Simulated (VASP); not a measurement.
# NaLu2S4 (a cell with a defect) in VASP: single point with PBE

Aim: the single point of NaLu2S4 (a cell with a defect) with PBE.

Everything below comes from runs of VASP 6.6.1. Logs are shortened: lines on timing, memory, paths and dates and some standing lists are left out, and cuts for length are marked.

## 1. The structure

The cell holds a defect, 7 atoms: a = 6.682 Å, b = 3.982 Å, c = 7.209 Å, α = 106.47°, β = 97.67°, γ = 89.45°.

The cell was built by a generator and needn't be a form met in nature.

## 2. Single point, PBE, collinear spin, zero start

File INCAR:

```
PREC = Accurate
ENCUT = 520
EDIFF = 1E-7
ISMEAR = 1
SIGMA = 0.0117
LREAL = False
LASPH = True
NELM = 150
ALGO = Fast
ISIF = 2
LWAVE = False
LCHARG = False
ISPIN = 2
MAGMOM = 0 0 0 0 0 0 0
LORBIT = 11
GGA = PE
NELECT = 82.0
NBANDS = 54
```

File KPOINTS:

```
Automatic mesh
0
Gamma
  3 5 3
  0.5 0.5 0
```

File POSCAR:

```
NaLu2S4
1.0
    5.7703630000      3.3690280000      0.0849010000
   -1.9747800000      3.4579280000     -0.0123160000
    0.1083240000     -2.2669240000      6.8425420000
Lu Na S
2 1 4
Direct
    0.2668390000      0.7995430000      0.4990360000
    0.7539280000      0.2953240000      0.4757870000
    0.4812290000      0.5321250000      0.0071830000
    0.1144260000      0.4126500000      0.7394010000
    0.6096450000      0.8732200000      0.7190390000
    0.3751920000      0.1619080000      0.2645270000
    0.9066820000      0.6178610000      0.2762640000
```

Potentials or basis: VASP PAW PBE potentials, release 64 (Lu, Na_pv, S).

Launch:

```console
$ cat potpaw_PBE.64/Lu/POTCAR potpaw_PBE.64/Na_pv/POTCAR potpaw_PBE.64/S/POTCAR > POTCAR
$ mpirun -np 1 vasp_std > vasp.out
```

OUTCAR:

```text
PREC = Accurate
   ENCUT = 520
   EDIFF = 1E-7
   ISMEAR = 1
   LREAL = False
   LASPH = True
   NELM = 150
   ISIF = 2
   ISPIN = 2
   LORBIT = 11
   GGA = PE
   NELECT = 82.0

 ion  position               nearest neighbor table
   1  0.267  0.800  0.499-   5 2.57   6 2.68   7 2.69   6 2.77   4 2.83   4 2.90   2 3.81
   2  0.754  0.295  0.476-   7 2.49   5 2.72   6 2.75   4 2.82   7 2.92   5 3.00   1 3.81
   3  0.481  0.532  0.007-
   4  0.114  0.413  0.739-   2 2.82   1 2.83   1 2.90
   5  0.610  0.873  0.719-   1 2.57   2 2.72   2 3.00
   6  0.375  0.162  0.265-   1 2.68   2 2.75   1 2.77
   7  0.907  0.618  0.276-   2 2.49   1 2.69   2 2.92

  LATTYP: Found a triclinic cell.
 ALAT       =     7.2090956113
 B/A-ratio  =     0.5523725744
 C/A-ratio  =     0.9269419663
 COS(alpha) =     0.0095307170
 COS(beta)  =     0.1335015180
 COS(gamma) =     0.2834478986

  Lattice vectors:

 A1 = (  -0.1083240000,   2.2669240000,  -6.8425420000)
 A2 = (  -1.9747800000,   3.4579280000,  -0.0123160000)
 A3 = (   5.7703630000,   3.3690280000,   0.0849010000)

Analysis of symmetry for initial positions (statically):
=====================================================================
 Subroutine PRICEL returns:
 Original cell was already a primitive cell.

 Routine SETGRP: Setting up the symmetry group for a
 triclinic supercell.

 Subroutine GETGRP returns: Found  1 space group operations
 (whereof  1 operations were pure point group operations)
 out of a pool of  2 trial point group operations.

The static configuration has the point symmetry C_1 .

Analysis of symmetry for dynamics (positions and initial velocities):
=====================================================================
 Subroutine PRICEL returns:
 Original cell was already a primitive cell.

 Routine SETGRP: Setting up the symmetry group for a
 triclinic supercell.

 Subroutine GETGRP returns: Found  1 space group operations
 (whereof  1 operations were pure point group operations)
 out of a pool of  2 trial point group operations.

The dynamic configuration has the point symmetry C_1 .

Analysis of structural, dynamic, and magnetic symmetry:
[... 159 lines left out ...]
 number of electron      82.0000006 magnetization      -0.0000002

 number of electron      82.0000006 magnetization       0.0000000

 Free energy of the ion-electron system (eV)
  ---------------------------------------------------
  ext. energy  EPLUGINS =         0.00000000
  ---------------------------------------------------
  free energy    TOTEN  =       -36.46473910 eV

  energy without entropy =      -36.46473910  energy(sigma->0) =      -36.46473910

 E-fermi :   1.3486     XC(G=0):  -8.9968

 val. band max:        1.2512237534   @ k =  -0.1667   0.1000  -0.0000
 cond. band min:       3.4510202465   @ k =   0.5000   0.5000  -0.0000
 fundamental gap:      2.1997964931
 Fermi energy:         1.3486270243

 spin component 1

 k-point     1 :       0.1667    0.1000   -0.0000
  band No.  band energies     occupation
      1     -54.1551      1.00000
      2     -54.0246      1.00000
      3     -24.8684      1.00000
      4     -24.8377      1.00000
      5     -24.8164      1.00000
      6     -24.7171      1.00000
[... 1277 lines left out ...]
     52       7.1808      0.00000
     53       7.8238      0.00000
 Fermi energy:         1.3486270243

 spin component 2

 k-point     1 :       0.1667    0.1000   -0.0000
  band No.  band energies     occupation
      1     -54.1551      1.00000
      2     -54.0246      1.00000
      3     -24.8683      1.00000
      4     -24.8377      1.00000
      5     -24.8164      1.00000
      6     -24.7171      1.00000
[... 1277 lines left out ...]
     52       7.1804      0.00000
     53       7.8266      0.00000
 [bands above 53 left out]

------------------------ aborting loop because EDIFF is reached ----------------------------------------

  FORCE on cell =-STRESS in cart. coord.  units (eV):
  Direction    XX          YY          ZZ          XY          YZ          ZX
  --------------------------------------------------------------------------------------
  -------------------------------------------------------------------------------------
  Total        3.1888713      3.3164879      2.3158714      1.0681914     -1.1249590      1.0594054
  in kB       28.0353095     29.1572654     20.3602362      9.3911213     -9.8902001      9.3138779
  external PRESSURE =      25.8509370 kB  Pullay stress =       0.0000000 kB

 VOLUME and BASIS-vectors are now :
 -----------------------------------------------------------------------------
  energy-cutoff  :      520.00
  volume of cell :      182.24
      direct lattice vectors                 reciprocal lattice vectors
     5.770363000  3.369028000  0.084901000     0.129681625  0.074139746  0.022509403
    -1.974780000  3.457928000 -0.012316000    -0.127553004  0.216609361  0.073781646
     0.108324000 -2.266924000  6.842542000    -0.001838650 -0.000530034  0.145998026

 POSITION                                       TOTAL-FORCE (eV/Angst)
 -----------------------------------------------------------------------------------
      0.01489      2.53247      3.42748        -0.917586     -0.706489      0.697209
      3.81878      2.48264      3.31596         0.652130     -0.538880      1.188801
      1.72681      3.44504      0.08345         0.106312      0.032726     -0.314016
     -0.07452      0.13625      5.06402         0.305527     -0.007963     -1.526965
      1.87134      3.44344      4.96106         0.328496      0.288600     -0.477471
      1.87392      1.22424      1.83990         0.436651      0.321121      0.534228
      4.04167      4.56489      1.95972        -0.911530      0.610885     -0.101785
 -----------------------------------------------------------------------------------
    total drift:                               -0.000142      0.000861     -0.000289

  FREE ENERGIE OF THE ION-ELECTRON SYSTEM (eV)
  ---------------------------------------------------
  free  energy   TOTEN  =       -36.4647391033 eV

  energy  without entropy=      -36.4647391033  energy(sigma->0) =      -36.46473910

 total charge

# of ion       s       p       d       f       tot
--------------------------------------------------
    1        2.235   6.095   0.788  14.026  23.144
    2        2.238   6.086   0.788  14.023  23.135
    3        0.049   5.982   0.000   0.000   6.031
    4        1.329   2.415   0.000   0.000   3.744
    5        1.326   2.463   0.000   0.000   3.790
    6        1.324   2.477   0.000   0.000   3.801
    7        1.330   2.469   0.000   0.000   3.800
--------------------------------------------------
tot          9.832  27.987   1.576  28.049  67.444

 magnetization (x)

# of ion       s       p       d       f       tot
--------------------------------------------------
    1        0.000   0.000   0.000   0.000   0.000
    2        0.000   0.000   0.000   0.000   0.000
    3        0.000   0.000   0.000   0.000   0.000
    4       -0.000  -0.000   0.000   0.000  -0.000
    5       -0.000  -0.000   0.000   0.000  -0.000
    6        0.000  -0.000   0.000   0.000  -0.000
    7       -0.000  -0.000   0.000   0.000  -0.000
--------------------------------------------------
tot          0.000  -0.000   0.000   0.000   0.000
```

OSZICAR:

```text
N       E                     dE             d eps       ncg     rms          rms(c)
DAV:   1     0.817213558391E+03    0.81721E+03   -0.32006E+04  7586   0.426E+03
DAV:   2     0.117293282797E+03   -0.69992E+03   -0.65152E+03  6208   0.888E+02
DAV:   3    -0.209847359136E+02   -0.13828E+03   -0.13299E+03  5598   0.199E+02
[... 33 lines left out ...]
RMM:  37    -0.364647385080E+02   -0.24201E-06   -0.27600E-06  5877   0.377E-03    0.123E-03
RMM:  38    -0.364647387503E+02   -0.24234E-06   -0.20771E-06  5689   0.342E-03    0.937E-04
RMM:  39    -0.364647389626E+02   -0.21234E-06   -0.16858E-06  5779   0.327E-03    0.124E-03
RMM:  40    -0.364647390497E+02   -0.87050E-07   -0.12440E-06  5595   0.277E-03    0.152E-03
RMM:  41    -0.364647391033E+02   -0.53602E-07   -0.91494E-07  5148   0.248E-03
   1 F= -.36464739E+02 E0= -.36464739E+02  d E =0.160086E-31  mag=    -0.0000
```

Wall time 20 min (1 thread of Intel Xeon 6975P-C (Granite Rapids), shared host); peak memory 0.55 GiB.

Results:

```
Free energy                                           : -36.4647 eV
Largest force                                         : 1.557 eV/Å
Band gap on the k mesh                                : 2.20 eV, indirect (least direct gap 2.70 eV)
Net moment                                            : 0.00 μB per cell
Valence electrons inside the program's atomic spheres : Lu 23.14; Na 6.03; S 3.74, 3.79, 3.80
```

Forces on the atoms (eV/Å):
```
Lu  -0.918 -0.706  0.697
Lu   0.652 -0.539  1.189
Na   0.106  0.033 -0.314
S    0.306 -0.008 -1.527
S    0.328  0.289 -0.477
S    0.437  0.321  0.534
S   -0.912  0.611 -0.102
```

Caveat: the cell carries a net charge on a neutralising background, which shifts energy and pressure; the cell is charged against a uniform background, so pressure and absolute levels hang on convention; spin-orbit coupling is left out, which moves the levels of the heavy elements. Expect the measured gap to be larger: semilocal functionals such as PBE lack the derivative discontinuity.
